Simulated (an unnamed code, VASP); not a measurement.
**SnSeS in VASP and in the unnamed code**

```
Sn S Se
1.0
     3.66995    0.00000    0.00000
    -1.83498    3.17827    0.00000
     0.00000    0.00000   32.00000
Sn S Se
1 1 1
Cartesian
  0.0000 0.0000 16.0536
  0.0000 2.1188 17.6402
  0.0000 2.1188 14.3062
```

The cell was built by a generator and needn't be a form met in nature.

Alike in both runs: functional PBE; dispersion D3(BJ); k mesh 9 × 9 × 1; occupations gaussian, width 0.1 eV; no spin polarisation.

The unnamed code relaxed the structure, and its values are those at the end. VASP's run is a single point on that final structure, the one shown.

```csv
,VASP,unnamed code
version,VASP 6.6.1,unnamed code
potentials or method,"VASP PAW PBE potentials, release 64 (Sn_d, S, Se)","scalar-relativistic, plane waves, PAW"
plane-wave cutoff (eV),520,420
valence electrons in the cell,26,36
```

```tsv
	VASP	unnamed code	unnamed code less VASP
gap on the k mesh at the Fermi level (eV)	0.23	0.24	+0.004
least direct gap on the mesh (eV)	0.61	0.61	-0.002
rms of the force components (eV/Å)	0.009	0.002	-0.0073
```

The two sets of potentials don't hold the same shells in valence.

Caveats: spin-orbit coupling is left out, which moves the levels of the heavy elements.

Cost of the runs:

|  | VASP | unnamed code |
| --- | --- | --- |
| wall time | not given | 82 s |
| run on | 1 core | 1 thread |
| processor | Intel Xeon Platinum 8259CL (Skylake/Cascade Lake) | Intel Xeon Platinum 8488C (Sapphire Rapids) |
| launch command | `mpirun -np 1 vasp_std > vasp.out` | `dft run input.yaml --threads 1 --pin off --max-ram 3072MiB --backend cpu --events-out ev --progress --plain --runs-dir out` |

Each run was timed once on a shared host, so it is rough. The unnamed code's time covers its whole relaxation, of 9 steps. The unnamed code was a development build.
